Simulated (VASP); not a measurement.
Method: HSE06 screened hybrid, VASP's PBE PAW potentials (set 64) (plane waves; VASP).

A VASP calculation is set up with these files.

**KPOINTS**
```
Automatic mesh
0
Gamma
1 1 1
0 0 0
```

**POSCAR**
```
Ga36N35O
1
    9.7351913568     0.0000000000     0.0000000000
   -4.8675956784     8.4309217911     0.0000000000
    0.0000000000     0.0000000000    10.5595626730
Ga N O
36 35 1
Direct
  0.2210435154   0.1101952191   0.2489376478
  0.1100414565   0.2216125303   0.5004200679
  0.2212773262   0.1106575485   0.7502539763
  0.1109302188   0.2219510817   0.9995886613
  0.2210578372   0.4433952101   0.2489119220
  0.1110033752   0.5557033216   0.4997736656
  0.2211352993   0.4437480627   0.7503110276
  0.1112274814   0.5557232394   0.9995027780
  0.2220413979   0.7773723170   0.2493239020
  0.1108983160   0.8885532778   0.4996286659
  0.2220808889   0.7777822929   0.7499304488
  0.1111116131   0.8885803083   0.9995454013
  0.5562663073   0.1104757839   0.2489119958
  0.4396796671   0.2129383508   0.5020814128
  0.5561859815   0.1110227523   0.7502866583
  0.4440953600   0.2215260824   0.9994039348
  0.5554315071   0.4441642264   0.2412747812
  0.4396115186   0.5601381907   0.5022233860
  0.5552953166   0.4444669269   0.7508004338
  0.4440751804   0.5556742349   0.9993965795
  0.5560941590   0.7786240576   0.2489247901
  0.4439804774   0.8887061879   0.4996831839
  0.5558543554   0.7786867161   0.7503904940
  0.4440837956   0.8887137918   0.9995006705
  0.8888925887   0.1107602374   0.2492552227
  0.7782068084   0.2216574335   0.5004066767
  0.8888522301   0.1111424572   0.7502907099
  0.7779213514   0.2220000094   0.9995616451
  0.8892435940   0.4434110855   0.2489296961
  0.7863594040   0.5597430151   0.5021428099
  0.8890134482   0.4439291575   0.7503880920
  0.7781920292   0.5556221197   0.9994084304
  0.8890077287   0.7784091563   0.2489702568
  0.7779831077   0.8896629303   0.5005853955
  0.8888388018   0.7785278929   0.7503234954
  0.7777879416   0.8889650527   0.9995192335
  0.2224616246   0.1119432253   0.4375606723
  0.1110516056   0.2218028372   0.1879561772
  0.2223775374   0.1109778604   0.9382261016
  0.1110347462   0.2221047798   0.6881777389
  0.2224309096   0.4437109726   0.4375491721
  0.1110938715   0.5552468194   0.1880367752
  0.2223386009   0.4444163710   0.9382782376
  0.1109196192   0.5554438093   0.6877681899
  0.2220134308   0.7776792556   0.4377986557
  0.1108972457   0.8883934130   0.1880883201
  0.2221468888   0.7776793041   0.9379816375
  0.1107617735   0.8887621520   0.6876999858
  0.5561336455   0.1121334765   0.4375576378
  0.4444175849   0.2219640733   0.1894664979
  0.5554930648   0.1111890851   0.9382410153
  0.4447906499   0.2231522472   0.6875078697
  0.4443786626   0.5552623064   0.1894031436
  0.5554318430   0.4442959577   0.9388135911
  0.4446347513   0.5552296116   0.6876322357
  0.5559669432   0.7773085289   0.4375664482
  0.4442439878   0.8886288953   0.1880858299
  0.5552733283   0.7774731306   0.9383096621
  0.4443608951   0.8890600632   0.6877331939
  0.8887536674   0.1108893951   0.4376830592
  0.7778158514   0.2218651570   0.1879651677
  0.8889286537   0.1110213469   0.9381624686
  0.7778292772   0.2222966783   0.6881690290
  0.8875924725   0.4436761224   0.4375289962
  0.7775606722   0.5550831900   0.1893960451
  0.8887781022   0.4444503557   0.9383213698
  0.7765971280   0.5549947584   0.6875667511
  0.8874146948   0.7770638703   0.4375661775
  0.7776710066   0.8886579238   0.1879177547
  0.8886855571   0.7773990971   0.9382535691
  0.7775257040   0.8889132453   0.6883320904
  0.5552476169   0.4443724253   0.4374085832
```

### INCAR
```
AEXX=0.25
GGA=PE
LCHARG=F
LASPH=T   # aspherical one-centre terms
LMAXMIX=4
ISIF=0
SIGMA=0.05   # width (eV)
SYSTEM=Ga36N35O
PRECFOCK=Fast
ISMEAR=0
NELECT=288.0
ENCUT=400
HFSCREEN=0.2
LREAL=Auto   # projection in real space or not
NELM=50
ISYM=0
LHFCALC=T
ALGO=Normal
NELMIN=4
EDIFF=1E-5
LWAVE=F
PREC=Normal
```

POTCAR, in this order: Ga N O (PBE.64 set). Program: vasp_gam. Read from the step before: WAVECAR.

Output

File OSZICAR:
```
       N       E                     dE             d eps       ncg     rms          rms(c)
DAV:   1    -0.530723658928E+03   -0.53072E+03   -0.22543E+01   368   0.123E+01    0.956E+00
DAV:   2    -0.530891500351E+03   -0.16784E+00   -0.72188E-01   432   0.142E+00    0.657E+00
DAV:   3    -0.530841852826E+03    0.49648E-01   -0.20190E-02   432   0.379E-01    0.383E+00
DAV:   4    -0.530821827759E+03    0.20025E-01   -0.16486E-02   416   0.237E-01    0.216E+00
DAV:   5    -0.530815722312E+03    0.61054E-02   -0.38388E-03   424   0.126E-01    0.120E+00
DAV:   6    -0.530813564289E+03    0.21580E-02   -0.13121E-03   424   0.852E-02    0.665E-01
DAV:   7    -0.530812827640E+03    0.73665E-03   -0.30254E-04   424   0.443E-02    0.371E-01
DAV:   8    -0.530812586842E+03    0.24080E-03   -0.13784E-04   424   0.292E-02    0.204E-01
DAV:   9    -0.530812514068E+03    0.72774E-04   -0.36903E-05   328   0.144E-02    0.113E-01
DAV:  10    -0.530812493111E+03    0.20956E-04   -0.14615E-05   272   0.101E-02    0.619E-02
DAV:  11    -0.530812489424E+03    0.36874E-05   -0.84474E-06   200   0.605E-03
   1 F= -.53081249E+03 E0= -.53081249E+03  d E =-.351414E-17
```

OUTCAR:
```
------------------------ aborting loop because EDIFF is reached ----------------------------------------
  volume of cell :      866.69
      direct lattice vectors                 reciprocal lattice vectors
     9.735191357  0.000000000  0.000000000     0.102720117  0.059305496  0.000000000
    -4.867595678  8.430921791  0.000000000     0.000000000  0.118610992  0.000000000
     0.000000000  0.000000000 10.559562673     0.000000000  0.000000000  0.094700892
  FREE ENERGIE OF THE ION-ELECTRON SYSTEM (eV)
  ---------------------------------------------------
  free  energy   TOTEN  =      -530.8124894241 eV

  energy  without entropy=     -530.8124894241  energy(sigma->0) =     -530.81248942

  exchange ACFDT corr.  =         0.00000000  see jH, gK, PRB 81, 115126
```
(Selected blocks of OUTCAR.)

OUTCAR:
```
 val. band max:        1.7465245148   @ k =   0.0000   0.0000   0.0000

 cond. band min:       4.5552670409   @ k =   0.0000   0.0000   0.0000


 Fermi energy:         2.0499644942

 k-point     1 :       0.0000    0.0000    0.0000
  band No.  band energies     occupation
      1     -18.5877      2.00000
      2     -15.1384      2.00000
      3     -14.2939      2.00000
      4     -14.2369      2.00000
      5     -13.9089      2.00000
      6     -13.9082      2.00000
      7     -13.8428      2.00000
      8     -13.8427      2.00000
      9     -13.7976      2.00000
     10     -13.6787      2.00000
     11     -13.2119      2.00000
     12     -13.2035      2.00000
     13     -13.2026      2.00000
     14     -13.1834      2.00000
     15     -13.1830      2.00000
     16     -13.1658      2.00000
     17     -13.1655      2.00000
     18     -13.1004      2.00000
     19     -13.0997      2.00000
     20     -13.0943      2.00000
     21     -13.0903      2.00000
     22     -12.9507      2.00000
     23     -12.7330      2.00000
     24     -12.5220      2.00000
     25     -12.4166      2.00000
     26     -12.4160      2.00000
     27     -12.3619      2.00000
     28     -12.3616      2.00000
     29     -12.3208      2.00000
     30     -12.3118      2.00000
     31     -12.3095      2.00000
     32     -12.2712      2.00000
     33     -12.2710      2.00000
     34     -12.2337      2.00000
     35     -12.2334      2.00000
     36     -12.1936      2.00000
     37      -5.4548      2.00000
     38      -4.7802      2.00000
     39      -4.7789      2.00000
     40      -4.7364      2.00000
     41      -4.5376      2.00000
     42      -4.4970      2.00000
     43      -4.3989      2.00000
     44      -4.3980      2.00000
     45      -4.2879      2.00000
     46      -4.2871      2.00000
     47      -4.2729      2.00000
     48      -4.1794      2.00000
     49      -4.0898      2.00000
     50      -4.0890      2.00000
     51      -4.0579      2.00000
...
```

The cell is charged, with a uniform compensating background. The supercell is sampled at Γ alone, which is coarse: total energies, pressure and levels can be off, energies of defects by several tenths of an eV.

The cell is a supercell of wurtzite GaN, the stable phase, with one N replaced by O: O_N2, charge +1. The cell's shape comes from a PBE relaxation. The run is not spin-polarised, so no state with unpaired spins was tried.
